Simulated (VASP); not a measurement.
# MnSe (rocksalt type) (Fm-3m) in VASP: further runs, part 2 of 2

VASP 6.6.1. The steps go on from the part before.

## (3) Single point, PBEsol, collinear spin, ferromagnetic start (volume scaled by 0.43)

The input, INCAR:

```
SYSTEM = MnSe
PREC = Accurate
ENCUT = 520
EDIFF = 1E-6
ISMEAR = -1
SIGMA = 0.08
LREAL = .FALSE.
LASPH = .TRUE.
NELM = 150
ALGO = Normal
ISIF = 2
LWAVE = .FALSE.
LCHARG = .FALSE.
ISPIN = 2
MAGMOM = 3 0
LORBIT = 11
LMAXMIX = 4
GGA = PS
NBANDS = 20
```

The input, KPOINTS:

```
Automatic mesh
0
G
  15 15 15
  0 0 0
```

The input, POSCAR:

```
MnSe
1.0
    0.0000000000      1.9792127876      1.9792127876
    1.9792127876      0.0000000000      1.9792127876
    1.9792127876      1.9792127876      0.0000000000
Mn Se
1 1
Direct
    0.0000000000      0.0000000000      0.0000000000
    0.5000000000      0.5000000000      0.5000000000
```

Potentials or basis: VASP PAW PBE potentials, release 64 (Mn_pv, Se).

The run is started by

```
$ cat potpaw_PBE.64/Mn_pv/POTCAR potpaw_PBE.64/Se/POTCAR > POTCAR
$ mpirun -np 1 vasp_std > vasp.out
```

OUTCAR:

```text
SYSTEM = MnSe
   PREC = Accurate
   ENCUT = 520
   EDIFF = 1E-6
   ISMEAR = -1
   LREAL = .FALSE.
   LASPH = .TRUE.
   NELM = 150
   ISIF = 2
   ISPIN = 2
   LORBIT = 11
   GGA = PS

 ion  position               nearest neighbor table
   1  0.000  0.000  0.000-   2 1.98   2 1.98   2 1.98   2 1.98   2 1.98   2 1.98
   2  0.500  0.500  0.500-   1 1.98   1 1.98   1 1.98   1 1.98   1 1.98   1 1.98

  LATTYP: Found a face centered cubic cell.
 ALAT       =     3.9584255752

  Lattice vectors:

 A1 = (   0.0000000000,   1.9792127876,   1.9792127876)
 A2 = (   1.9792127876,   0.0000000000,   1.9792127876)
 A3 = (   1.9792127876,   1.9792127876,   0.0000000000)
[... 1317 lines left out ...]

 VOLUME and BASIS-vectors are now :
 -----------------------------------------------------------------------------
  energy-cutoff  :      520.00
  volume of cell :       15.51
      direct lattice vectors                 reciprocal lattice vectors
     0.000000000  1.979212788  1.979212788    -0.252625692  0.252625692  0.252625692
     1.979212788  0.000000000  1.979212788     0.252625692 -0.252625692  0.252625692
     1.979212788  1.979212788  0.000000000     0.252625692  0.252625692 -0.252625692

 POSITION                                       TOTAL-FORCE (eV/Angst)
 -----------------------------------------------------------------------------------
      0.00000      0.00000      0.00000        -0.000000      0.000000      0.000000
      1.97921      1.97921      1.97921         0.000000     -0.000000     -0.000000
 -----------------------------------------------------------------------------------
    total drift:                                0.000000     -0.000000     -0.000000

  FREE ENERGIE OF THE ION-ELECTRON SYSTEM (eV)
  ---------------------------------------------------
  free  energy   TOTEN  =        -3.7784772613 eV

  energy  without entropy=       -3.7270167496  energy(sigma->0) =       -3.75274701

 total charge

# of ion       s       p       d       tot
------------------------------------------
    1        0.534   6.738   6.617  13.889
    2        1.503   2.871   0.508   4.882
--------------------------------------------------
tot          2.037   9.609   7.125  18.771

 magnetization (x)

# of ion       s       p       d       tot
------------------------------------------
    1        0.001   0.000   0.011   0.013
    2        0.000   0.001   0.000   0.001
--------------------------------------------------
tot          0.001   0.001   0.012   0.014
```

OSZICAR:

```text
N       E                     dE             d eps       ncg     rms          rms(c)
DAV:   1     0.169566885167E+03    0.16957E+03   -0.98789E+03  9784   0.124E+03
DAV:   2     0.297085073106E+01   -0.16660E+03   -0.15775E+03  9784   0.333E+02
DAV:   3    -0.335524599216E+01   -0.63261E+01   -0.62385E+01 11176   0.674E+01
[... 10 lines left out ...]
DAV:  14    -0.377826334538E+01   -0.32584E-04   -0.12971E-05 11312   0.360E-02    0.417E-02
DAV:  15    -0.377831265833E+01   -0.49313E-04   -0.32717E-05 11548   0.614E-02    0.357E-02
DAV:  16    -0.377842924597E+01   -0.11659E-03   -0.37953E-04 11336   0.210E-01    0.194E-02
DAV:  17    -0.377846879680E+01   -0.39551E-04   -0.20292E-04 12844   0.143E-01    0.101E-02
DAV:  18    -0.377847675161E+01   -0.79548E-05   -0.35473E-05 13684   0.524E-02    0.878E-03
DAV:  19    -0.377847726133E+01   -0.50972E-06   -0.16581E-06  9844   0.932E-03
   1 F= -.37784773E+01 E0= -.37527470E+01  d E =-.514605E-01  mag=     0.0087
```

It took 74 s on 1 thread of Intel Xeon Platinum 8488C (Sapphire Rapids), shared host; peak memory 0.19 GiB.

Results:

```
Free energy                                           : -3.7785 eV
Pressure                                              : 376.8 GPa
Net moment                                            : 0.01 μB per cell
Valence electrons inside the program's atomic spheres : Mn 13.89; Se 4.88
```

Caveat: the starting moments collapsed, and a magnetic state may lie lower; the PAW data sets were made with another functional, which shifts forces and pressure a little.
